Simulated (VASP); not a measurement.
CsI (CsCl type) is relaxed at rising pressure, each step from the one before. Symmetry mostly holds the structure type, and other phases were not tried. The mesh follows the cell, and a change of mesh leaves a small step in the series.

Given:

```
CsI
1.0
    4.40843     0.00000     0.00000
    0.00000     4.40843     0.00000
    0.00000     0.00000     4.40843
Cs I
1 1
Direct
  0.00000   0.00000   0.00000
  0.50000   0.50000   0.50000
```

These are LDA (Ceperley-Alder, Perdew-Zunger), VASP's LDA PAW potentials (set 64) (plane waves; VASP) values and carry that method's errors. Numerical set-up: 500 eV cut-off, 6×6×6 Γ-centred mesh, Gaussian smearing of 0.050 eV, potentials Cs_sv I.

Unless said otherwise, spin-orbit coupling is left out, though it shifts the bands of the heavy elements here.

```json
[
 {"P (GPa)": "0", "V (Å³/atom)": "42.84", "H − H(0) (eV/atom)": "0.000", "space group": "Pm-3m", "gap on the mesh (eV)": "3.78", "k-mesh": "6×6×6"},
 {"P (GPa)": "5", "V (Å³/atom)": "35.65", "H − H(0) (eV/atom)": "1.206", "space group": "Pm-3m", "gap on the mesh (eV)": "3.29", "k-mesh": "7×7×7"},
 {"P (GPa)": "10", "V (Å³/atom)": "32.26", "H − H(0) (eV/atom)": "2.261", "space group": "Pm-3m", "gap on the mesh (eV)": "2.87", "k-mesh": "7×7×7"},
 {"P (GPa)": "20", "V (Å³/atom)": "…", "H − H(0) (eV/atom)": "…", "space group": "Pm-3m", "gap on the mesh (eV)": "2.18", "k-mesh": "7×7×7"},
 {"P (GPa)": "30", "V (Å³/atom)": "26.01", "H − H(0) (eV/atom)": "5.832", "space group": "Pm-3m", "gap on the mesh (eV)": "1.61", "k-mesh": "7×7×7"},
 {"P (GPa)": "45", "V (Å³/atom)": "…", "H − H(0) (eV/atom)": "…", "space group": "Pm-3m", "gap on the mesh (eV)": "0.85", "k-mesh": "7×7×7"}
]
```

Some entries are withheld; supply them.

- 20, V (Å³/atom): 28.39
- 20, H − H(0) (eV/atom): 4.141
- 45, V (Å³/atom): 23.62
- 45, H − H(0) (eV/atom): 8.147

Pressures at which the relaxation failed are left out.

The compound is CsI in the CsCl type structure.
